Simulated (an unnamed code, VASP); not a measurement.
# GeF2: VASP beside the unnamed code

One calculation is typed for both programs; each brings its own data sets. How far apart do they land? The cell is taken from a series of runs on this material, whose earlier steps may have relaxed, scaled, displaced or heated it; both programs get it as it stands.

Program: the unnamed code. Level of theory: plane waves, with VASP 6.6.1 beside it; PBE. Results are calculated unless marked as measured.

### 1. Starting point

The cell holds 3 atoms: 1 Ge and 2 F. Cell: a = 3.665 Å, b = 3.611 Å, c = 27.600 Å, α = 90.0°, β = 90.0°, γ = 120.5°. Vacuum lies along c.

As a file:

```cif
data_structure
_symmetry_space_group_name_H-M 'P 1'
_symmetry_Int_Tables_number 1
_cell_length_a 3.6650
_cell_length_b 3.6113
_cell_length_c 27.6000
_cell_angle_alpha 90.000
_cell_angle_beta 90.000
_cell_angle_gamma 120.494
_cell_volume 314.77
loop_
_atom_site_label
_atom_site_type_symbol
_atom_site_fract_x
_atom_site_fract_y
_atom_site_fract_z
_atom_site_occupancy
Ge1 Ge 0.00000 0.00000 0.36232 1
F2 F 0.33363 0.66726 0.39679 1
F3 F 0.66637 0.33274 0.32785 1
```

### 2. VASP: zone-centre phonons, PBE, pair 1

Second derivatives magnify differences that forces hide, and they need a tight electronic threshold.

Lines of VASP's logs that name or quote its potential files are left out.

INCAR reads:

```
SYSTEM = GeF2
PREC = Accurate
ENCUT = 600
EDIFF = 1E-08
NELM = 120
ISMEAR = 0
SIGMA = 0.01
LREAL = .FALSE.
ALGO = Normal
GGA = PE
NBANDS = 20
LORBIT = 11
LWAVE = .FALSE.
LCHARG = .FALSE.
ISIF = 2
IBRION = 8
LASPH = .TRUE.
GGA_COMPAT = .FALSE.
EFERMI = MIDGAP
NELMDL = -8
KPAR = 2
```

POSCAR reads:

```
GeF2
1.0
    3.6650449272      0.0000000000      0.0000000000
   -1.8325224636      3.1117862873      0.0000000000
    0.0000000000      0.0000000000     27.6000000000
Ge F
1 2
Direct
    0.0000000000      0.0000000000      0.3623188406
    0.3336297140      0.6672594280      0.3967914917
    0.6663702860      0.3327405720      0.3278461895
```

KPOINTS reads:

```
Automatic mesh
0
Gamma
9 9 1
0 0 0
```

PAW data sets: Ge_d and F (PBE family, release 64).

Launch:

```
> mpirun -np 2 vasp_std
```

Numbers of over 12 decimals in the logs are rounded to 6 here.

The program printed:

```text
[banner, memory and clock lines left out]
running    2 mpi-ranks, on    1 nodes
 distrk:  each k-point on    1 cores,    2 groups
 distr:  one band on    1 cores,    1 groups

 POSCAR found type information on POSCAR GeF
 POSCAR found :  2 types and       3 ions
 LDA part: xc-table for (Slater+PW92), standard interpolation
 POSCAR, INCAR and KPOINTS ok, starting setup
 FFT: planning ... GRIDC
 FFT: planning ... GRID_SOFT
 FFT: planning ... GRID
 WAVECAR not read
 entering main loop
       N       E                     dE             d eps       ncg     rms          rms(c)
DAV:   1     0.291510857270E+03    0.29151E+03   -0.12819E+04  1060   0.142E+03
DAV:   2     0.369643837766E+02   -0.25455E+03   -0.24291E+03  1372   0.319E+02
DAV:   3    -0.141493649954E+02   -0.51114E+02   -0.50068E+02  1344   0.160E+02
DAV:   4    -0.155258109197E+02   -0.13764E+01   -0.13726E+01  1352   0.344E+01
DAV:   5    -0.155488091842E+02   -0.22998E-01   -0.22994E-01  1252   0.426E+00
DAV:   6    -0.155494809849E+02   -0.67180E-03   -0.67180E-03  1416   0.692E-01
DAV:   7    -0.155494985520E+02   -0.17567E-04   -0.17567E-04  1324   0.858E-02
DAV:   8    -0.155494990956E+02   -0.54364E-06   -0.54361E-06  1480   0.162E-02    0.775E+00
DAV:   9    -0.137621655418E+02    0.17873E+01   -0.99041E+00  1380   0.326E+01    0.285E+00
DAV:  10    -0.137399985261E+02    0.22167E-01   -0.41265E-01  1072   0.428E+00    0.165E+00
DAV:  11    -0.137229222847E+02    0.17076E-01   -0.10485E-01  1068   0.333E+00    0.305E-01
DAV:  12    -0.137228243912E+02    0.97894E-04   -0.15752E-02  1376   0.124E+00    0.105E-01
DAV:  13    -0.137237321591E+02   -0.90777E-03   -0.14841E-03  1048   0.422E-01    0.320E-02
DAV:  14    -0.137237839581E+02   -0.51799E-04   -0.12900E-04  1392   0.128E-01    0.107E-02
[...]
DAV:  20    -0.137240191819E+02   -0.65911E-05   -0.99419E-08  1272   0.176E-03    0.302E-04
DAV:  21    -0.137240240759E+02   -0.48940E-05   -0.12490E-07   944   0.192E-03    0.200E-04
DAV:  22    -0.137240254194E+02   -0.13436E-05   -0.19294E-08  1120   0.112E-03    0.118E-04
DAV:  23    -0.137240259202E+02   -0.50077E-06   -0.38269E-09  1088   0.438E-04    0.629E-05
DAV:  24    -0.137240261229E+02   -0.20269E-06   -0.18656E-09  1068   0.657E-04    0.227E-05
DAV:  25    -0.137240262177E+02   -0.94781E-07   -0.56408E-10  1020   0.291E-04    0.917E-06
DAV:  26    -0.137240262523E+02   -0.34611E-07   -0.15714E-10   996   0.108E-04    0.533E-06
DAV:  27    -0.137240262600E+02   -0.77093E-08    0.14076E-10   860   0.538E-05
   1 F= -.13724026E+02 E0= -.13724026E+02  d E =0.000000E+00
 Linear response reoptimize wavefunctions to high precision
DAV:   1    -0.137240262640E+02   -0.40445E-08    0.16330E-10   884   0.297E-05
DAV:   2    -0.137240262640E+02    0.34561E-10    0.15537E-10   744   0.145E-05
 Linear response DOF=           6
 Linear response progress:
  Degree of freedom:   1/  6
       N       E                     dE             d eps       ncg     rms          rms(c)
RMM:   1    -0.186545177597E+00   -0.18655E+00    0.24084E+00  1217   0.321E+01
RMM:   2    -0.191167616238E+00   -0.46224E-02   -0.99786E-03  1828   0.768E-01    0.819E-02
RMM:   3    -0.190699518230E+00    0.46810E-03   -0.98317E-04  1903   0.249E-01    0.438E-02
RMM:   4    -0.190114338116E+00    0.58518E-03   -0.21445E-04  1990   0.133E-01    0.831E-03
RMM:   5    -0.190085593421E+00    0.28745E-04   -0.39600E-05  2130   0.537E-02    0.337E-03
RMM:   6    -0.190072579833E+00    0.13014E-04   -0.93900E-06  2106   0.265E-02    0.680E-04
RMM:   7    -0.190073989752E+00   -0.14099E-05   -0.37731E-06  2149   0.140E-02    0.391E-04
RMM:   8    -0.190075406584E+00   -0.14168E-05   -0.17646E-06  2137   0.792E-03    0.315E-04
RMM:   9    -0.190084372297E+00   -0.89657E-05   -0.95238E-07  2134   0.477E-03    0.285E-04
RMM:  10    -0.190080636026E+00    0.37363E-05   -0.12216E-07  2146   0.307E-03    0.986E-05
RMM:  11    -0.190080951437E+00   -0.31541E-06   -0.12723E-06  2213   0.198E-03    0.119E-04
RMM:  12    -0.190080669285E+00    0.28215E-06   -0.15019E-06  2182   0.136E-03    0.173E-04
RMM:  13    -0.190082023296E+00   -0.13540E-05   -0.14354E-06  2210   0.969E-04    0.795E-05
RMM:  14    -0.190083575460E+00   -0.15522E-05   -0.94787E-07  2189   0.712E-04    0.449E-05
RMM:  15    -0.190083689550E+00   -0.11409E-06   -0.82171E-07  2290   0.465E-04    0.416E-05
RMM:  16    -0.190083406472E+00    0.28308E-06   -0.48388E-07  2165   0.345E-04    0.109E-05
RMM:  17    -0.190083422839E+00   -0.16367E-07   -0.48683E-07  2212   0.244E-04    0.560E-06
[...]
first order change of Fermi-energy  -0.61249E-04
 force on displaced ion       1 direction 1 :   2.666   0.000   0.000
 Linear response progress:
  Degree of freedom:   2/  6
       N       E                     dE             d eps       ncg     rms          rms(c)
RMM:   1    -0.186339853184E+00   -0.18634E+00    0.23681E+00  1219   0.318E+01
RMM:   2    -0.190992169716E+00   -0.46523E-02   -0.99327E-03  1830   0.747E-01    0.828E-02
RMM:   3    -0.190514879765E+00    0.47729E-03   -0.97520E-04  1913   0.244E-01    0.444E-02
RMM:   4    -0.189935901794E+00    0.57898E-03   -0.21418E-04  2060   0.133E-01    0.949E-03
RMM:   5    -0.189903076285E+00    0.32826E-04   -0.41238E-05  2188   0.558E-02    0.560E-03
[...]
RMM:   8    -0.214521390710E+00   -0.25685E-04   -0.45598E-06  2087   0.843E-03    0.133E-03
RMM:   9    -0.214535947155E+00   -0.14556E-04   -0.39578E-06  2044   0.642E-03    0.754E-04
RMM:  10    -0.214538223477E+00   -0.22763E-05   -0.14208E-06  2151   0.349E-03    0.448E-04
RMM:  11    -0.214535888074E+00    0.23354E-05   -0.20476E-07  2103   0.177E-03    0.154E-04
RMM:  12    -0.214535551918E+00    0.33616E-06   -0.21166E-07  2141   0.879E-04    0.108E-04
RMM:  13    -0.214535973103E+00   -0.42119E-06    0.30551E-07  2133   0.674E-04    0.554E-05
RMM:  14    -0.214536382769E+00   -0.40967E-06    0.91214E-07  2133   0.291E-04    0.306E-05
RMM:  15    -0.214536382562E+00    0.20730E-09   -0.11767E-07  2146   0.136E-04    0.167E-05
RMM:  16    -0.214536286756E+00    0.95806E-07   -0.37923E-07  2107   0.113E-04    0.721E-06
RMM:  17    -0.214536302400E+00   -0.15645E-07   -0.50907E-07  2125   0.586E-05    0.346E-06
RMM:  18    -0.214536276061E+00    0.26339E-07   -0.11007E-07  2068   0.652E-05    0.120E-06
RMM:  19    -0.214536277840E+00   -0.17787E-08   -0.94737E-08  2109   0.154E-05    0.673E-07
 first order change of Fermi-energy   0.25684E-03
 force on displaced ion       1 direction 3 :   0.000  -0.212  -6.700
 Linear response progress:
  Degree of freedom:   4/  6
       N       E                     dE             d eps       ncg     rms          rms(c)
RMM:   1    -0.535122826730E+00   -0.53512E+00    0.69189E-01  3525   0.444E+00
RMM:   2    -0.530294112015E+00    0.48287E-02   -0.10077E-02  2890   0.749E-01    0.898E-02
RMM:   3    -0.531450363394E+00   -0.11563E-02   -0.57827E-04  2878   0.193E-01    0.490E-02
RMM:   4    -0.532726977222E+00   -0.12766E-02   -0.19512E-04  2799   0.108E-01    0.102E-02
RMM:   5    -0.532889820285E+00   -0.16284E-03   -0.23816E-05  3159   0.371E-02    0.426E-03
RMM:   6    -0.532790225530E+00    0.99595E-04   -0.34173E-06  3071   0.149E-02    0.908E-04
RMM:   7    -0.532807915878E+00   -0.17690E-04   -0.48524E-07  3098   0.582E-03    0.347E-04
RMM:   8    -0.532812331644E+00   -0.44158E-05   -0.20046E-07  3263   0.292E-03    0.634E-05
RMM:   9    -0.532812724988E+00   -0.39334E-06   -0.68245E-09  3199   0.103E-03    0.350E-05
RMM:  10    -0.532812599594E+00    0.12539E-06   -0.67568E-09  3350   0.420E-04    0.158E-05
RMM:  11    -0.532812602473E+00   -0.28791E-08   -0.13205E-09  3255   0.191E-04    0.104E-05
 first order change of Fermi-energy  -0.90434E-04
 force on displaced ion       2 direction 1 :  -0.884   0.004  -0.003
 Linear response progress:
  Degree of freedom:   5/  6
       N       E                     dE             d eps       ncg     rms          rms(c)
RMM:   1    -0.535106884875E+00   -0.53511E+00    0.69275E-01  2149   0.445E+00
RMM:   2    -0.530029856795E+00    0.50770E-02   -0.10587E-02  1762   0.761E-01    0.904E-02
RMM:   3    -0.531188407088E+00   -0.11586E-02   -0.57454E-04  1752   0.182E-01    0.494E-02
RMM:   4    -0.532467509192E+00   -0.12791E-02   -0.18643E-04  1758   0.101E-01    0.105E-02
RMM:   5    -0.532620377136E+00   -0.15287E-03   -0.20321E-05  1998   0.325E-02    0.473E-03
RMM:   6    -0.532570002388E+00    0.50375E-04   -0.20496E-06  1941   0.117E-02    0.125E-03
RMM:   7    -0.532547416903E+00    0.22585E-04   -0.39661E-07  1975   0.521E-03    0.503E-04
RMM:   8    -0.532559243917E+00   -0.11827E-04   -0.12311E-07  1903   0.257E-03    0.116E-04
RMM:   9    -0.532559336717E+00   -0.92800E-07   -0.19921E-08  2020   0.104E-03    0.490E-05
RMM:  10    -0.532558747358E+00    0.58936E-06   -0.37670E-09  2005   0.437E-04    0.178E-05
RMM:  11    -0.532558734805E+00    0.12554E-07   -0.77074E-10  2010   0.224E-04    0.920E-06
RMM:  12    -0.532558820188E+00   -0.85384E-07    0.34524E-09  1996   0.140E-04    0.567E-06
RMM:  13    -0.532558755946E+00    0.64243E-07    0.10480E-08  2018   0.796E-05    0.433E-06
RMM:  14    -0.532558781406E+00   -0.25460E-07    0.89140E-09  2032   0.500E-05    0.145E-06
RMM:  15    -0.532558805383E+00   -0.23977E-07    0.62604E-09  2030   0.253E-05    0.163E-06
RMM:  16    -0.532558786878E+00    0.18504E-07    0.35187E-09  2021   0.193E-05    0.716E-07
RMM:  17    -0.532558787251E+00   -0.37248E-09    0.56025E-09  1811   0.119E-05    0.491E-07
 first order change of Fermi-energy  -0.69356E-01
 force on displaced ion       2 direction 2 :  -0.000  -1.003  -0.103
 Linear response progress:
  Degree of freedom:   6/  6
       N       E                     dE             d eps       ncg     rms          rms(c)
RMM:   1    -0.565925288243E+00   -0.56593E+00    0.58598E-01  2091   0.429E+00
RMM:   2    -0.560075061553E+00    0.58502E-02   -0.10732E-02  1887   0.720E-01    0.799E-02
RMM:   3    -0.561049001798E+00   -0.97394E-03   -0.51356E-04  1822   0.144E-01    0.489E-02
RMM:   4    -0.561737691573E+00   -0.68869E-03   -0.17545E-04  1933   0.848E-02    0.193E-02
RMM:   5    -0.562110789846E+00   -0.37310E-03   -0.43594E-05  1898   0.397E-02    0.770E-03
RMM:   6    -0.562076723344E+00    0.34067E-04   -0.67425E-06  1837   0.183E-02    0.305E-03
RMM:   7    -0.562011298848E+00    0.65424E-04   -0.22910E-06  2046   0.958E-03    0.154E-03
RMM:   8    -0.561982499119E+00    0.28800E-04   -0.19489E-06  1875   0.636E-03    0.927E-04
RMM:   9    -0.561979149836E+00    0.33493E-05   -0.77346E-07  1922   0.356E-03    0.438E-04
RMM:  10    -0.561975083289E+00    0.40665E-05   -0.43484E-07  2080   0.231E-03    0.313E-04
RMM:  11    -0.561968056477E+00    0.70268E-05   -0.30167E-07  1946   0.164E-03    0.146E-04
RMM:  12    -0.561965696140E+00    0.23603E-05   -0.10880E-07  2159   0.917E-04    0.124E-04
RMM:  13    -0.561966201607E+00   -0.50547E-06   -0.60916E-08  1951   0.638E-04    0.496E-05
RMM:  14    -0.561966001536E+00    0.20007E-06   -0.17598E-07  1958   0.239E-04    0.298E-05
RMM:  15    -0.561965235025E+00    0.76651E-06   -0.27731E-07  2076   0.239E-04    0.161E-05
RMM:  16    -0.561965378126E+00   -0.14310E-06   -0.17215E-07  1978   0.101E-04    0.934E-06
RMM:  17    -0.561965322009E+00    0.56117E-07   -0.55396E-09  2139   0.958E-05    0.325E-06
RMM:  18    -0.561965310632E+00    0.11377E-07    0.10699E-08  1985   0.584E-05    0.270E-06
RMM:  19    -0.561965299038E+00    0.11594E-07    0.26602E-09  2098   0.322E-05    0.136E-06
RMM:  20    -0.561965269698E+00    0.29340E-07    0.60356E-09  1970   0.169E-05    0.853E-07
RMM:  21    -0.561965277754E+00   -0.80557E-08   -0.10792E-09  2014   0.160E-05    0.394E-07
 first order change of Fermi-energy  -0.19972E+01
 force on displaced ion       2 direction 3 :   0.000  -0.095  -3.854
 Linear response finished
```

Parts of OUTCAR (step 2):

```text
ion  position               nearest neighbor table
   1  0.000  0.000  0.362-   3 2.28   2 2.28   3 2.31   3 2.31   2 2.31   2 2.31
   2  0.334  0.667  0.397-   1 2.28   1 2.31   1 2.31
   3  0.666  0.333  0.328-   1 2.28   1 2.31   1 2.31

  LATTYP: Found a base centered orthorhombic cell.
 ALAT       =     3.6650449272
 B/A-ratio  =     1.6980890271
 C/A-ratio  =     7.5306034573

 Subroutine GETGRP returns: Found  4 space group operations
 (whereof  2 operations were pure point group operations)

The static configuration has the point symmetry C_1h.
 The point group associated with its full space group is C_2h.

 Found     25 irreducible k-points:

   k-points           NKPTS =     25   k-points in BZ     NKDIM =     25   number of bands    NBANDS=     20

   dimension x,y,z NGX =    30 NGY =   30 NGZ =  224
   dimension x,y,z NGXF=    60 NGYF=   60 NGZF=  448

   ENCUT  =  600.0 eV  44.10 Ry    6.64 a.u.   7.32  7.21 55.12*2*pi/ulx,y,z

   NELECT =      28.0000    total number of electrons

 k-points in reciprocal lattice and weights: Automatic mesh
   0.00000000  0.00000000  0.00000000       0.012
   0.11111111  0.00000000  0.00000000       0.049
   0.22222222  0.00000000  0.00000000       0.049
   0.33333333  0.00000000  0.00000000       0.049
   0.44444444  0.00000000  0.00000000       0.049
   0.00000000  0.11111111  0.00000000       0.025
   0.11111111  0.11111111  0.00000000       0.049
   0.22222222  0.11111111  0.00000000       0.049
   0.33333333  0.11111111  0.00000000       0.049
[...]
0.00000000  0.44444444  0.00000000       0.025
   0.11111111  0.44444444  0.00000000       0.025

 average (electrostatic) potential at core
       1 -84.2230       2 -83.8961       3 -83.8961

  Total       -0.5497947     -0.2446357     -0.0907226      0.0000000      0.0035081      0.0000000
  in kB       -2.7984204     -1.2451804     -0.4617725      0.0000000      0.0178562      0.0000000
  external PRESSURE =      -1.5017911 kB  Pullay stress =       0.0000000 kB

  energy-cutoff  :      600.00
  volume of cell :      314.77
      direct lattice vectors                 reciprocal lattice vectors
     3.665044927  0.000000000  0.000000000     0.272847951  0.160679415  0.000000000
    -1.832522464  3.111786287  0.000000000     0.000000000  0.321358830  0.000000000
     0.000000000  0.000000000 27.600000000     0.000000000  0.000000000  0.036231884

 POSITION                                       TOTAL-FORCE (eV/Angst)
 -----------------------------------------------------------------------------------
      0.00000      0.00000     10.00000         0.000000      0.000000      0.000000
     -0.00000      2.07637     10.95145        -0.000000      0.002081      0.006422
      1.83252      1.03542      9.04855         0.000000     -0.002081     -0.006422
 -----------------------------------------------------------------------------------
    total drift:                                0.000000     -0.000005      0.000356

 Eigenvectors and eigenvalues of the dynamical matrix
 ----------------------------------------------------

   1 f  =    8.103009 THz    50.912710 2PiTHz  270.287303 cm-1    33.511339 meV
             X         Y         Z           dx          dy          dz
      0.000000  0.000000 10.000000    -0.000000   -0.013413   -0.586113
     -0.000000  2.076369 10.951445     0.000000    0.013444    0.572682
      1.832522  1.035418  9.048555    -0.000000    0.013444    0.572682

   2 f  =    7.497234 THz    47.106509 2PiTHz  250.080801 cm-1    31.006054 meV
             X         Y         Z           dx          dy          dz
      0.000000  0.000000 10.000000    -0.000000   -0.000000   -0.000000
     -0.000000  2.076369 10.951445     0.000000    0.058768    0.704660
      1.832522  1.035418  9.048555    -0.000000   -0.058768   -0.704660

   3 f  =    6.495769 THz    40.814123 2PiTHz  216.675544 cm-1    26.864332 meV
             X         Y         Z           dx          dy          dz
      0.000000  0.000000 10.000000     0.000000   -0.000000    0.000000
     -0.000000  2.076369 10.951445    -0.000000    0.704660   -0.058768
      1.832522  1.035418  9.048555     0.000000   -0.704660    0.058768

   4 f  =    6.293538 THz    39.543463 2PiTHz  209.929818 cm-1    26.027969 meV
             X         Y         Z           dx          dy          dz
      0.000000  0.000000 10.000000    -0.000000   -0.000000   -0.000000
     -0.000000  2.076369 10.951445    -0.707107   -0.000000    0.000000
      1.832522  1.035418  9.048555     0.707107    0.000000   -0.000000

   5 f  =    0.045550 THz     0.286202 2PiTHz    1.519401 cm-1     0.188382 meV
             X         Y         Z           dx          dy          dz
      0.000000  0.000000 10.000000    -0.000000    0.815326    0.019580
     -0.000000  2.076369 10.951445    -0.000000    0.409061    0.009964
      1.832522  1.035418  9.048555    -0.000000    0.409061    0.009964

   6 f  =    0.020258 THz     0.127285 2PiTHz    0.675734 cm-1     0.083780 meV
             X         Y         Z           dx          dy          dz
      0.000000  0.000000 10.000000     0.807889    0.000000   -0.000000
     -0.000000  2.076369 10.951445     0.416723    0.000000   -0.000000
      1.832522  1.035418  9.048555     0.416723    0.000000   -0.000000

   7 f/i=    0.001661 THz     0.010438 2PiTHz    0.055414 cm-1     0.006871 meV
             X         Y         Z           dx          dy          dz
      0.000000  0.000000 10.000000     0.000000   -0.019559    0.809875
     -0.000000  2.076369 10.951445     0.000000   -0.009986    0.414440
      1.832522  1.035418  9.048555     0.000000   -0.009986    0.414440

   8 f/i=    4.984246 THz    31.316938 2PiTHz  166.256536 cm-1    20.613174 meV
             X         Y         Z           dx          dy          dz
      0.000000  0.000000 10.000000     0.000000   -0.578516    0.013803
     -0.000000  2.076369 10.951445    -0.000000    0.576532   -0.013246
      1.832522  1.035418  9.048555    -0.000000    0.576532   -0.013246

   9 f/i=    5.083476 THz    31.940419 2PiTHz  169.566494 cm-1    21.023556 meV
             X         Y         Z           dx          dy          dz
      0.000000  0.000000 10.000000    -0.589335   -0.000000    0.000000
     -0.000000  2.076369 10.951445     0.571264    0.000000   -0.000000
      1.832522  1.035418  9.048555     0.571264    0.000000   -0.000000

 ELASTIC MODULI CONTR FROM IONIC RELAXATION (kBar)
 Direction    XX          YY          ZZ          XY          YZ          ZX
 --------------------------------------------------------------------------------
 XX         -70.6538    -71.5912    -53.3324      0.0000      0.9310      0.0000
 YY         -71.5912    -75.6102    -54.5620      0.0000     -7.7091      0.0000
 ZZ         -53.3324    -54.5620    -40.3462      0.0000     -0.7691      0.0000
 XY           0.0000      0.0000      0.0000     -0.0108      0.0000     -0.6500
 YZ           0.9310     -7.7091     -0.7691      0.0000    -24.4041      0.0000
 ZX           0.0000      0.0000      0.0000     -0.6500      0.0000    -39.2478
 --------------------------------------------------------------------------------
```

[end of part 1 of 3]

[Lines on the potential files, build, host, timing and source positions are cut from VASP's logs without a mark.]

[Logs are printed without paths, hosts, clocks, repeated set-up lines and the standing remarks that a program may print on its own settings, such as how far it seeks lower states.]

[Hosts, paths, dates, database ids (printed as entryN), source tags and the programs' standing remarks are cut or masked in the printed files.]

[VASP runs that did not converge can be left out without a line of their own.]
